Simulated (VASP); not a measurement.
**Gap, carriers and strain in Be2Ge**

Wanted: where the band edges of Be2Ge lie, how heavy the carriers are and how strain moves the gap. The cell is generated by rule, not measured, and may not be a known phase.

Calculated with VASP 6.6.1; PBEsol; plane waves and PAW (Ge_d, Be), in the first sound run; inputs show where later runs differ.

The structure was built from a prototype and need not be the compound's stable phase.

## Step 1: The structure

Symmetry: Fm-3m, No. 225, cubic system. Conventional cell: a = 5.209 Å, b = 5.209 Å, c = 5.209 Å, α = 90.00°, β = 90.00°, γ = 90.00°. Nearest to Ge lie 8 Be at 2.26 Å. Nearest to Be lie 4 Ge at 2.26 Å. Farther neighbours are not listed.

## Step 2: Relaxation of the atoms

The cell is kept as given; the atoms are relaxed first, so that no residual force shifts the band edges.

INCAR

```
SYSTEM = Be2Ge
PREC = Accurate
ENCUT = 410
EDIFF = 1E-06
NELM = 100
ISMEAR = 0
SIGMA = 0.02
LREAL = .FALSE.
ALGO = Normal
GGA = PS
NBANDS = 15
LORBIT = 11
LWAVE = .FALSE.
LCHARG = .FALSE.
KPAR = 4
IBRION = 2
NSW = 40
ISIF = 2
EDIFFG = -0.005
```

POSCAR

```
Be2Ge
1.0
    0.0000000000      2.6046600000      2.6046600000
    2.6046600000      0.0000000000      2.6046600000
    2.6046600000      2.6046600000      0.0000000000
Ge Be
1 2
Direct
    0.0000000000      0.0000000000      0.0000000000
    0.2500000000      0.2500000000      0.2500000000
    0.7500000000      0.7500000000      0.7500000000
```

KPOINTS

```
Automatic mesh
0
Gamma
10 10 10
0 0 0
```

Potentials, in the order of the species: Ge_d and Be (PBE family, release 64).

The run is started by

```console
$ mpirun -np 4 vasp_std
```

Log:

```text
[banner, memory and clock lines left out]
running    4 mpi-ranks, on    1 nodes
 distrk:  each k-point on    1 cores,    4 groups
 distr:  one band on    1 cores,    1 groups

 POSCAR found type information on POSCAR GeBe
 POSCAR found :  2 types and       3 ions
|                                                                             |
|               ----> ADVICE to this user running VASP <----                  |
|                                                                             |
|     You enforced a specific xc type in the INCAR file but a different       |
|     [... a line on the potential file left out ...]
|     I HOPE YOU KNOW WHAT YOU ARE DOING!                                     |
|                                                                             |

 LDA part: xc-table for (Slater+PW92), standard interpolation
 POSCAR, INCAR and KPOINTS ok, starting setup
 FFT: planning ... GRIDC
 FFT: planning ... GRID_SOFT
 FFT: planning ... GRID
 WAVECAR not read
 entering main loop
       N       E                     dE             d eps       ncg     rms          rms(c)
DAV:   1     0.739351449613E+02    0.73935E+02   -0.79251E+03  1522   0.232E+03
DAV:   2    -0.363990389649E+01   -0.77575E+02   -0.74631E+02  1501   0.404E+02
DAV:   3    -0.122322904756E+02   -0.85924E+01   -0.85491E+01  1865   0.889E+01
DAV:   4    -0.123961653819E+02   -0.16387E+00   -0.16386E+00  1606   0.138E+01
DAV:   5    -0.123986159742E+02   -0.24506E-02   -0.24506E-02  1914   0.193E+00    0.352E+00
DAV:   6    -0.122743704595E+02    0.12425E+00   -0.39060E-02  1734   0.329E+00    0.196E+00
DAV:   7    -0.122165663444E+02    0.57804E-01   -0.48958E-02  1825   0.283E+00    0.203E-01
DAV:   8    -0.122163122584E+02    0.25409E-03   -0.23181E-03  1802   0.783E-01    0.786E-02
DAV:   9    -0.122163392077E+02   -0.26949E-04   -0.19412E-04  1802   0.106E-01    0.233E-02
DAV:  10    -0.122163376491E+02    0.15586E-05   -0.61868E-06  1795   0.205E-02    0.545E-03
DAV:  11    -0.122163385239E+02   -0.87482E-06   -0.17449E-06  1515   0.204E-02
   1 F= -.12216339E+02 E0= -.12216189E+02  d E =-.122163E+02
 curvature:   0.00 expect dE= 0.000E+00 dE for cont linesearch  0.000E+00
 trial: gam= 0.00000 g(F)=  0.440E-48 g(S)=  0.000E+00 ort = 0.000E+00 (trialstep = 0.100E+01)
 search vector abs. value=  0.100E-09
 reached required accuracy - stopping structural energy minimisation
```

Run time: 2.2 s. Hardware: 4 MPI ranks of Intel Xeon 6975P-C (Granite Rapids), shared host; peak memory 0.53 GiB; 6.3 s of CPU time.

The logs omit lines about the potential files and the build; timing stands in the text.

From OUTCAR (step 2):

```text
ion  position               nearest neighbor table
   1  0.000  0.000  0.000-   3 2.26   3 2.26   3 2.26   2 2.26   3 2.26   2 2.26   2 2.26   2 2.26

  LATTYP: Found a face centered cubic cell.
 ALAT       =     5.2093200000

 Subroutine GETGRP returns: Found 48 space group operations
 (whereof 48 operations were pure point group operations)

The static configuration has the point symmetry O_h .

 Found     47 irreducible k-points:

   k-points           NKPTS =     47   k-points in BZ     NKDIM =     47   number of bands    NBANDS=     15

   dimension x,y,z NGX =    24 NGY =   24 NGZ =   24
   dimension x,y,z NGXF=    48 NGYF=   48 NGZF=   48

   ENCUT  =  410.0 eV  30.13 Ry    5.49 a.u.   6.08  6.08  6.08*2*pi/ulx,y,z

   NELECT =      18.0000    total number of electrons

 k-points in reciprocal lattice and weights: Automatic mesh
   0.00000000  0.00000000  0.00000000       0.001
   0.10000000  0.00000000  0.00000000       0.008
   0.20000000  0.00000000  0.00000000       0.008
   0.30000000  0.00000000  0.00000000       0.008
   0.40000000  0.00000000  0.00000000       0.008
   0.50000000  0.00000000  0.00000000       0.004
   0.10000000  0.10000000  0.00000000       0.006
   0.20000000  0.10000000  0.00000000       0.024
   0.30000000  0.10000000  0.00000000       0.024
[...]
-0.30000000  0.40000000  0.20000000       0.024
  -0.30000000  0.50000000  0.20000000       0.012

 average (electrostatic) potential at core
       1 -71.8902       2 -33.8897       3 -33.8897

 E-fermi :   7.4515

 k-point     1 :       0.0000    0.0000    0.0000
  band No.  band energies     occupation
    ...
      2     -17.5878      2.00000
      3     -17.5878      2.00000
      4     -17.5268      2.00000
      5     -17.5268      2.00000
      6      -6.1174      2.00000
      7       7.9125      0.00000
      8       7.9125      0.00000
      9       7.9125      0.00000
     10       7.9541      0.00000
     11       7.9541      0.00000
    ...

 k-point     2 :       0.1000    0.0000    0.0000
  band No.  band energies     occupation
    ...
      5     -17.5268      2.00000
      6      -5.9836      2.00000
      7       5.7976      2.00000
      8       7.0481      2.00000
      9       7.0481      2.00000
     10       8.8630      0.00000
     11       8.8630      0.00000
     12       9.3200      0.00000
     13      12.9091      0.00000
     14      13.7039      0.00000
    ...

 k-point     3 :       0.2000    0.0000    0.0000
  band No.  band energies     occupation
    ...
      5     -17.5266      2.00000
      6      -5.5874      2.00000
      7       3.5744      2.00000
      8       6.3493      2.00000
      9       6.3493      2.00000
     10       9.4111      0.00000
     11       9.4111      0.00000
     12       9.7900      0.00000
     13      13.2710      0.00000
     14      13.4826      0.00000
    ...

  Total        1.6839570      1.6839570      1.6839570      0.0000000      0.0000000      0.0000000
  in kB       76.3411066     76.3411066     76.3411066      0.0000000      0.0000000      0.0000000
  external PRESSURE =      76.3411066 kB  Pullay stress =       0.0000000 kB

  energy-cutoff  :      410.00
  volume of cell :       35.34
      direct lattice vectors                 reciprocal lattice vectors
     0.000000000  2.604660000  2.604660000    -0.191963634  0.191963634  0.191963634
     2.604660000  0.000000000  2.604660000     0.191963634 -0.191963634  0.191963634
     2.604660000  2.604660000  0.000000000     0.191963634  0.191963634 -0.191963634

 POSITION                                       TOTAL-FORCE (eV/Angst)
 -----------------------------------------------------------------------------------
      0.00000      0.00000      0.00000        -0.000000     -0.000000      0.000000
      1.30233      1.30233      1.30233        -0.000000      0.000000     -0.000000
      3.90699      3.90699      3.90699         0.000000     -0.000000      0.000000
 -----------------------------------------------------------------------------------
    total drift:                               -0.000000      0.000000      0.000000

  FREE ENERGIE OF THE ION-ELECTRON SYSTEM (eV)
  ---------------------------------------------------
  free  energy   TOTEN  =       -12.2163385239 eV

  energy  without entropy=      -12.2160388326  energy(sigma->0) =      -12.21618868

 reached required accuracy - stopping structural energy minimisation

 total charge
# of ion       s       p       d       tot
------------------------------------------
    1        1.090   1.658  10.013  12.761
    2        0.379   0.650   0.000   1.029
    3        0.379   0.650   0.000   1.029
--------------------------------------------------
tot          1.847   2.959  10.013  14.820

[... 3 further parts left out ...]
```

The PAW data sets were made with PBE, which is usual practice but a small mismatch for other functionals. The run keeps the 48 symmetry operations of its start, so it cannot find a distortion of lower symmetry.

The forces vanish from the start, and no atom moves.

Numbers from this step:

```
SCF cycles              : 11
electrons               : 18
bands                   : 15
irreducible k-points    : 47
symmetry operations     : 48
free energy (TOTEN)     : -12.22 eV
energy at zero smearing : -12.22 eV
Fermi energy            : 7.452 eV
pressure                : 7.634 GPa
metallic                : yes
```

## Step 3: Bands on a dense mesh

A dense even mesh and a path are solved together, since either alone can miss a band edge.

Changes to INCAR since step 2:

```diff
@@ -10,3 +10,3 @@
 GGA = PS
-NBANDS = 15
+NBANDS = 22
 LORBIT = 11
@@ -15,5 +15,2 @@
 KPAR = 4
-IBRION = 2
-NSW = 40
 ISIF = 2
-EDIFFG = -0.005
```

POSCAR is that of step 2.

KPOINTS

```
Automatic mesh
0
Gamma
14 14 14
0 0 0
```

KPOINTS_OPT

```
Line mode
24
Line-mode
Reciprocal
  0.00000000   0.00000000   0.00000000 GAMMA
  0.50000000   0.00000000   0.50000000 X

  0.50000000   0.00000000   0.50000000 X
  0.50000000   0.25000000   0.75000000 W

  0.50000000   0.25000000   0.75000000 W
  0.37500000   0.37500000   0.75000000 K

  0.37500000   0.37500000   0.75000000 K
  0.00000000   0.00000000   0.00000000 GAMMA

  0.00000000   0.00000000   0.00000000 GAMMA
  0.50000000   0.50000000   0.50000000 L

  0.50000000   0.50000000   0.50000000 L
  0.62500000   0.25000000   0.62500000 U

  0.62500000   0.25000000   0.62500000 U
  0.50000000   0.25000000   0.75000000 W

  0.50000000   0.25000000   0.75000000 W
  0.50000000   0.50000000   0.50000000 L

  0.50000000   0.50000000   0.50000000 L
  0.37500000   0.37500000   0.75000000 K

  0.62500000   0.25000000   0.62500000 U
  0.50000000   0.00000000   0.50000000 X
```

The run is started by

```console
$ mpirun -np 4 vasp_std
```

Log:

```text
[banner, memory and clock lines left out]
running    4 mpi-ranks, on    1 nodes
 distrk:  each k-point on    1 cores,    4 groups
 distr:  one band on    1 cores,    1 groups

 POSCAR found type information on POSCAR GeBe
 POSCAR found :  2 types and       3 ions
 [... a notice as in an earlier step ...]

 LDA part: xc-table for (Slater+PW92), standard interpolation
 POSCAR, INCAR and KPOINTS ok, starting setup
 FFT: planning ... GRIDC
 FFT: planning ... GRID_SOFT
 FFT: planning ... GRID
 WAVECAR not read
 entering main loop
       N       E                     dE             d eps       ncg     rms          rms(c)
DAV:   1     0.105655055846E+03    0.10566E+03   -0.68131E+03  5864   0.155E+03
DAV:   2     0.278247445326E+01   -0.10287E+03   -0.95889E+02  4938   0.448E+02
DAV:   3    -0.120501753988E+02   -0.14833E+02   -0.14707E+02  5560   0.783E+01
DAV:   4    -0.123960615729E+02   -0.34589E+00   -0.34579E+00  5284   0.137E+01
DAV:   5    -0.123996359914E+02   -0.35744E-02   -0.35744E-02  5442   0.161E+00    0.352E+00
DAV:   6    -0.122754970998E+02    0.12414E+00   -0.30667E-02  6276   0.226E+00    0.196E+00
DAV:   7    -0.122165935716E+02    0.58904E-01   -0.37625E-02  6244   0.190E+00    0.201E-01
DAV:   8    -0.122164389569E+02    0.15461E-03   -0.24493E-03  5122   0.559E-01    0.820E-02
DAV:   9    -0.122164811150E+02   -0.42158E-04   -0.90644E-05  5350   0.610E-02    0.164E-02
DAV:  10    -0.122164848497E+02   -0.37347E-05   -0.59482E-06  5298   0.202E-02    0.828E-03
DAV:  11    -0.122164852959E+02   -0.44628E-06   -0.20480E-06  5086   0.158E-02
   1 F= -.12216485E+02 E0= -.12216421E+02  d E =-.127633E-03
 Start KPOINTS_OPT (optional k-point list driver)
k-point batch [1-104\240]
       N       E                     dE             ncg
DAV:   1    -0.473195179476E+04   -0.51647E+05     5902
DAV:   2    -0.154493527297E+05   -0.10717E+05     4768
DAV:   3    -0.169806961890E+05   -0.15313E+04     5646
DAV:   4    -0.170167122444E+05   -0.36016E+02     5290
DAV:   5    -0.170170719938E+05   -0.35975E+00     5442
DAV:   6    -0.170170782816E+05   -0.62878E-02     5426
DAV:   7    -0.170170784307E+05   -0.14906E-03     5494
DAV:   8    -0.170170784344E+05   -0.37368E-05     4146
DAV:   9    -0.170170784348E+05   -0.39649E-06     3578
[...]
k-point batch [209-240\240]
       N       E                     dE             ncg
DAV:   1     0.419574416051E+05   -0.22380E+05     1862
DAV:   2     0.386835077987E+05   -0.32739E+04     1502
DAV:   3     0.382254213190E+05   -0.45809E+03     1832
DAV:   4     0.382147234731E+05   -0.10698E+02     1636
DAV:   5     0.382146170810E+05   -0.10639E+00     1726
DAV:   6     0.382146151941E+05   -0.18868E-02     1612
DAV:   7     0.382146151481E+05   -0.46021E-04     1752
DAV:   8     0.382146151469E+05   -0.12409E-05     1312
DAV:   9     0.382146151468E+05   -0.10977E-06     1246
```

It took 9 s on 4 MPI ranks; peak memory 0.77 GiB; 34 s of CPU time.

Parts of OUTCAR (step 3):

```text
The static configuration has the point symmetry O_h .

 Found    104 irreducible k-points:

   k-points           NKPTS =    104   k-points in BZ     NKDIM =    104   number of bands    NBANDS=     22

   NELECT =      18.0000    total number of electrons

 E-fermi :   7.3848

 k-point     1 :       0.0000    0.0000    0.0000
  band No.  band energies     occupation
    ...
      2     -17.5715      2.00000
      3     -17.5715      2.00000
      4     -17.5104      2.00000
      5     -17.5104      2.00000
      6      -6.1128      2.00000
      7       7.9192      0.00000
      8       7.9192      0.00000
      9       7.9192      0.00000
     10       7.9547      0.00000
     11       7.9547      0.00000
    ...

 k-point     2 :       0.0714    0.0000    0.0000
  band No.  band energies     occupation
    ...
      5     -17.5105      2.00000
      6      -6.0444      2.00000
      7       6.4418      2.00000
      8       7.2888      2.00000
      9       7.2888      2.00000
     10       8.6141      0.00000
     11       8.6141      0.00000
     12       9.0405      0.00000
     13      12.7273      0.00000
     14      13.9069      0.00000
    ...

  Total        1.6730361      1.6730361      1.6730361     -0.0000000     -0.0000000      0.0000000
  in kB       75.8460155     75.8460155     75.8460155     -0.0000000     -0.0000000      0.0000000
  external PRESSURE =      75.8460155 kB  Pullay stress =       0.0000000 kB

 POSITION                                       TOTAL-FORCE (eV/Angst)
 -----------------------------------------------------------------------------------
      0.00000      0.00000      0.00000        -0.000000     -0.000000      0.000000
      1.30233      1.30233      1.30233         0.000000      0.000000      0.000000
      3.90699      3.90699      3.90699        -0.000000     -0.000000     -0.000000
 -----------------------------------------------------------------------------------
    total drift:                               -0.000000      0.000000      0.000000

  FREE ENERGIE OF THE ION-ELECTRON SYSTEM (eV)
  ---------------------------------------------------
  free  energy   TOTEN  =       -12.2164852959 eV

  energy  without entropy=      -12.2163576632  energy(sigma->0) =      -12.21642148

 total charge
# of ion       s       p       d       tot
------------------------------------------
    1        1.088   1.664  10.012  12.765
    2        0.376   0.652   0.000   1.028
    3        0.376   0.652   0.000   1.028
--------------------------------------------------
tot          1.841   2.968  10.012  14.821

[... 6 parts as in an earlier step ...]

[... 6 further parts left out ...]
```

This step gave:

```yaml
bands: 22
irreducible_k_points: 104
fermi_energy: 7.385 eV
pressure: 7.585 GPa
```

The electronic bands at the labelled points (eV, zero at the Fermi level; # counts the bands kept):

```csv
point,#1,#2,#3,#4,#5,#6,#7
Γ,0.53,0.53,0.53,0.57,0.57,0.57,5.08
0.48 of the way,-3.12,-3.12,-3.11,0.31,1.87,5.09,5.09
X,-7.18,-4.59,-4.59,-0.16,0.07,8.39,8.39
0.48 of the way,-6.95,-5.21,-5.17,1.09,1.25,6.63,8.58
W,-6.21,-6.21,-5.76,3.60,3.60,4.61,4.62
0.48 of the way,-6.55,-6.36,-4.84,1.66,3.81,4.96,6.55
K,-6.67,-6.51,-3.96,0.39,3.65,5.96,7.64
0.48 of the way,-5.09,-4.19,-1.26,2.07,2.09,4.88,5.11
Γ,0.53,0.53,0.53,0.57,0.57,0.57,5.08
0.48 of the way,-4.63,-1.25,-1.25,2.03,2.03,2.47,5.90
L,-8.20,-1.87,-1.87,1.37,1.37,2.55,5.75
0.52 of the way,-7.74,-4.32,-2.99,0.99,3.38,4.83,6.66
U,-6.67,-6.51,-3.96,0.39,3.65,5.96,7.64
0.48 of the way,-6.57,-6.38,-4.73,1.49,3.78,5.08,6.74
W,-6.21,-6.21,-5.76,3.60,3.60,4.61,4.62
0.48 of the way,-7.59,-4.57,-3.67,2.16,2.41,5.66,6.92
L,-8.20,-1.87,-1.87,1.37,1.37,2.55,5.75
0.48 of the way,-7.81,-4.06,-2.87,1.06,3.12,4.56,6.81
K,-6.67,-6.51,-3.96,0.39,3.65,5.96,7.64
jump to U,-6.67,-6.51,-3.96,0.39,3.65,5.96,7.64
0.48 of the way,-7.04,-5.43,-4.42,0.08,1.24,7.48,8.17
X,-7.18,-4.59,-4.59,-0.16,0.07,8.39,8.39
```

Of the projections kept (Ge, Be), the largest for each band there; the rest of the weight can lie on other orbitals:

```csv
point,#1,#2,#3,#4,#5,#6,#7
Γ,Ge 0.85,Ge 0.85,Ge 0.85,Be 0.79,Be 0.79,Be 0.79,Ge 0.80
X,Be 0.56,Ge 0.50,Ge 0.50,Ge 0.70,Be 0.78,Be 0.83,Be 0.83
W,Be 0.55,Be 0.55,Be 0.54,Be 0.77,Be 0.77,Be 0.54,Ge 1.00
K,Be 0.55,Be 0.55,Ge 0.51,Be 0.65,Be 0.57,Be 0.82,Be 0.75
Γ,Ge 0.85,Ge 0.85,Ge 0.85,Be 0.79,Be 0.79,Be 0.79,Ge 0.80
L,Be 0.57,Ge 0.61,Ge 0.61,Be 0.77,Be 0.77,Be 0.55,Be 0.94
```

The electronic bands as a text plot (rows in eV, shown from -8.0 to 6.9 only):

```
    6.5 |**   *        *   *     ***  *    **         *   *** *
    5.9 |               * * *   *   *******  * * *  *  ***   *
    5.3 |*   *      ***  *   *******         ** *  * *     **
    4.7 | *            * **  **             * *  **         *
    4.1 |   *        ***      *              *   *    *      *
    3.5 |  *         ** *  *   *           *   ** **      **
    2.8 |   *        *      *   *      **** *       *  ***    *
    2.2 | *         *        ****   ***    *     *   **   *
    1.6 |    *      *  *    * *  * **  *****          ****
    1.0 |*    *    *      **   **  *        **  *         ***  *
    0.4 |**********     **      ***           **             ****
   -0.3 | *     **             * * **                           *
   -0.9 | *                   *    * *
   -1.5 |  *                 *  *     ***
   -2.1 |  **               *  **   *    ***           ***
   -2.7 |   *              *   *           **         *   *
   -3.4 |    *            *   *              *       **   ***
   -4.0 |     **        **   **      *      * **             **
   -4.6 |     * ***    *                        *   **     *   **
   -5.2 |          **       **        *      *   * **          *
   -5.8 |      *     **    **                 *   **        *
   -6.5 |       *   ********           *       *****         **
   -7.1 |        ***      *             *     *     *       *****
   -7.7 |                                   **       **   **
         Γ       X    W  K        Γ      L     U  W     L   K|U X
```

At 7.6 GPa the cell is away from the equilibrium volume of this level: left free, it would expand.

(Part 1 of 3 ends here.)

[Lines on the potential files, build, host, timing and source positions are cut from VASP's logs without a mark.]

[Logs are printed without paths, hosts, clocks, repeated set-up lines and the standing remarks that a program may print on its own settings, such as how far it seeks lower states.]

[Hosts, paths, dates, database ids (printed as entryN), source tags and the programs' standing remarks are cut or masked in the printed files.]

[In band tables of VASP the shares of atoms and orbitals are scaled to a sum of 1 inside the atoms' spheres.]
